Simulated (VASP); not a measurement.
Computed with revTPSS meta-GGA, VASP's PBE PAW potentials (set 64) (plane waves; VASP 6.6.1).

VASP input:

INCAR:
```
ALGO=Normal
EDIFF=1E-6
EDIFFG=-0.01
ENCUT=520
IBRION=2
ISIF=3
ISMEAR=0
LASPH=.True.
LCHARG=.False.
LMAXMIX=4
LMIXTAU=.True.
LREAL=.False.
LWAVE=.False.
METAGGA=RTPSS
NELM=100
NSW=60
PREC=Accurate
SIGMA=0.05
SYSTEM=YN
```

### POSCAR
```
YN
1
    0.0000000000     2.4400000000     2.4400000000
    2.4400000000     0.0000000000     2.4400000000
    2.4400000000     2.4400000000     0.0000000000
Y N
1 1
Direct
  0.0000000000   0.0000000000   0.0000000000
  0.5000000000   0.5000000000   0.5000000000
```

KPOINTS:
```
Automatic mesh
0
Gamma
8 8 8
0 0 0
```

POTCAR, in this order: Y_sv N (PBE.64 set). Program: vasp_std.

The run wrote:

File OSZICAR:
```
       N       E                     dE             d eps       ncg     rms          rms(c)
DAV:   1     0.977617939867E+02    0.97762E+02   -0.11141E+04   696   0.190E+03
DAV:   2     0.738086592353E+01   -0.90381E+02   -0.82614E+02   844   0.329E+02
DAV:   3     0.228038465356E+01   -0.51005E+01   -0.49638E+01   948   0.742E+01
DAV:   4     0.211138965347E+01   -0.16900E+00   -0.16874E+00   844   0.140E+01
DAV:   5     0.210295697431E+01   -0.84327E-02   -0.84312E-02   968   0.274E+00    0.767E+01
DAV:   6    -0.908012522713E+01   -0.11183E+02   -0.10831E+02   712   0.116E+02    0.220E+01
DAV:   7    -0.890468115416E+01    0.17544E+00   -0.31073E+00   840   0.213E+01    0.922E+00
DAV:   8    -0.906999733528E+01   -0.16532E+00   -0.13640E+00  1120   0.128E+01    0.273E+00
DAV:   9    -0.957511523347E+01   -0.50512E+00   -0.10493E+00  1012   0.776E+00    0.285E+00
DAV:  10    -0.948511310929E+01    0.90002E-01   -0.30455E-01  1020   0.536E+00    0.158E+00
DAV:  11    -0.954249726075E+01   -0.57384E-01   -0.34012E-01  1152   0.539E+00    0.106E+00
DAV:  12    -0.959988896551E+01   -0.57392E-01   -0.52291E-02   844   0.236E+00    0.447E-01
DAV:  13    -0.962866560807E+01   -0.28777E-01   -0.36814E-02  1124   0.152E+00    0.158E-01
DAV:  14    -0.962868132771E+01   -0.15720E-04   -0.96698E-04   796   0.351E-01    0.596E-02
DAV:  15    -0.962869033522E+01   -0.90075E-05   -0.73554E-05   916   0.871E-02    0.308E-02
DAV:  16    -0.962891733928E+01   -0.22700E-03   -0.70916E-05   780   0.908E-02    0.163E-02
DAV:  17    -0.962894110312E+01   -0.23764E-04   -0.25167E-05   860   0.556E-02    0.255E-03
DAV:  18    -0.962894048977E+01    0.61335E-06   -0.10734E-06   604   0.109E-02
   1 F= -.96289405E+01 E0= -.96289007E+01  d E =-.962894E+01
       N       E                     dE             d eps       ncg     rms          rms(c)
DAV:   1    -0.965833044507E+01   -0.29389E-01   -0.86425E-01  1028   0.774E+00    0.208E+00
DAV:   2    -0.962077251280E+01    0.37558E-01   -0.57971E-02   972   0.232E+00    0.115E+00
DAV:   3    -0.962479668669E+01   -0.40242E-02   -0.99195E-02   944   0.174E+00    0.896E-01
DAV:   4    -0.962733015649E+01   -0.25335E-02   -0.36324E-03   864   0.626E-01    0.615E-01
DAV:   5    -0.962808010496E+01   -0.74995E-03   -0.12761E-03   788   0.371E-01    0.734E-02
DAV:   6    -0.962802198943E+01    0.58116E-04   -0.15111E-03  1080   0.424E-01    0.369E-02
DAV:   7    -0.962845298372E+01   -0.43099E-03   -0.23779E-04   772   0.205E-01    0.377E-02
DAV:   8    -0.962843875819E+01    0.14226E-04   -0.33499E-05   740   0.663E-02    0.205E-02
DAV:   9    -0.962846461521E+01   -0.25857E-04   -0.24148E-05   708   0.668E-02    0.381E-03
DAV:  10    -0.962847026995E+01   -0.56547E-05   -0.12108E-06   616   0.142E-02    0.463E-04
DAV:  11    -0.962846902305E+01    0.12469E-05   -0.21931E-07   368   0.450E-03    0.738E-04
DAV:  12    -0.962846973486E+01   -0.71180E-06   -0.65105E-08   360   0.186E-03
   2 F= -.96284697E+01 E0= -.96284561E+01  d E =0.470755E-03
       N       E                     dE             d eps       ncg     rms          rms(c)
DAV:   1    -0.963873573385E+01   -0.10267E-01   -0.24813E-01  1020   0.418E+00    0.111E+00
DAV:   2    -0.962849098325E+01    0.10245E-01   -0.15665E-02   948   0.120E+00    0.586E-01
DAV:   3    -0.962947553158E+01   -0.98455E-03   -0.24132E-02   956   0.906E-01    0.492E-01
DAV:   4    -0.963005267446E+01   -0.57714E-03   -0.98165E-04   884   0.320E-01    0.341E-01
DAV:   5    -0.963025082798E+01   -0.19815E-03   -0.34202E-04   772   0.190E-01    0.491E-02
DAV:   6    -0.963019183881E+01    0.58989E-04   -0.41019E-04  1000   0.202E-01    0.223E-02
DAV:   7    -0.963031582266E+01   -0.12398E-03   -0.69717E-05   756   0.105E-01    0.208E-02
DAV:   8    -0.963031027537E+01    0.55473E-05   -0.57796E-06   756   0.281E-02    0.481E-03
DAV:   9    -0.963031708313E+01   -0.68078E-05   -0.27873E-06   728   0.214E-02    0.108E-03
DAV:  10    -0.963031594913E+01    0.11340E-05   -0.35196E-07   472   0.827E-03    0.548E-04
DAV:  11    -0.963031654793E+01   -0.59880E-06   -0.23124E-08   360   0.173E-03
   3 F= -.96303165E+01 E0= -.96302916E+01  d E =-.137606E-02
```

### OUTCAR
```
------------------------ aborting loop because EDIFF is reached ----------------------------------------
  FORCE on cell =-STRESS in cart. coord.  units (eV):
  Direction    XX          YY          ZZ          XY          YZ          ZX
  --------------------------------------------------------------------------------------
  Total       -0.0036704     -0.0036704     -0.0036704     -0.0000000      0.0000000      0.0000000
  in kB       -0.2004761     -0.2004761     -0.2004761     -0.0000000      0.0000000      0.0000000
  external PRESSURE =      -0.2004761 kB  Pullay stress =       0.0000000 kB
  volume of cell :       29.33
      direct lattice vectors                 reciprocal lattice vectors
    -0.000000000  2.447804834  2.447804834    -0.204264651  0.204264651  0.204264651
     2.447804834  0.000000000  2.447804834     0.204264651 -0.204264651  0.204264651
     2.447804834  2.447804834 -0.000000000     0.204264651  0.204264651 -0.204264651
 POSITION                                       TOTAL-FORCE (eV/Angst)
 -----------------------------------------------------------------------------------
      0.00000      0.00000      0.00000        -0.000000     -0.000000     -0.000000
      2.44780      2.44780      2.44780         0.000000      0.000000      0.000000
 -----------------------------------------------------------------------------------
    total drift:                                0.000000      0.000000      0.000000
  FREE ENERGIE OF THE ION-ELECTRON SYSTEM (eV)
  ---------------------------------------------------
  free  energy   TOTEN  =        -9.6303165479 eV

  energy  without entropy=       -9.6302666872  energy(sigma->0) =       -9.63029162

 reached required accuracy - stopping structural energy minimisation
```
(Selected blocks of OUTCAR.)

**CONTCAR**
```
YN
   1.00000000000000
    -0.0000000000000000    2.4478048340903769    2.4478048340903769
     2.4478048340903769    0.0000000000000000    2.4478048340903769
     2.4478048340903769    2.4478048340903769   -0.0000000000000000
  Y               N
     1     1
Direct
     0.0000000000000000    0.0000000000000000    0.0000000000000000
     0.5000000000000000    0.5000000000000000    0.5000000000000000
```

The compound is YN in the rock salt structure. This run relaxes it. Symmetry was kept, so distortions that lower it aren't found.
